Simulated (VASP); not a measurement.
A 71-atom supercell of SiC (4h) holds C vacancy in charge state -2. Two states are compared, each at its own geometry: one without spin polarisation (0 μB) and one with the total moment held at 2 μB. The HSE06 energies are taken with the atoms fixed, without further relaxation. These are HSE06 screened hybrid, VASP's PBE PAW potentials (set 64) (plane waves; VASP) values and carry that method's errors. Settings: PREC = Normal, LREAL = Auto, ISYM = 0, NELECT = 286.0, EDIFF = 1E-5, 400 eV cut-off, 1×1×1 Γ-centred mesh, Gaussian smearing of 0.050 eV, potentials Si C.

The cell is charged, with a uniform compensating background. The supercell is sampled at Γ alone, which is coarse: total energies, pressure and levels can be off, energies of defects by several tenths of an eV.

### Question
Which spin state lies lower, and by how much?

### Answer
The state with 0 μB lies lower, by 0.50 eV.

The cell is a supercell with a defect, built from SiC (4h). The cell's shape and the atoms' positions come from PBE relaxations.
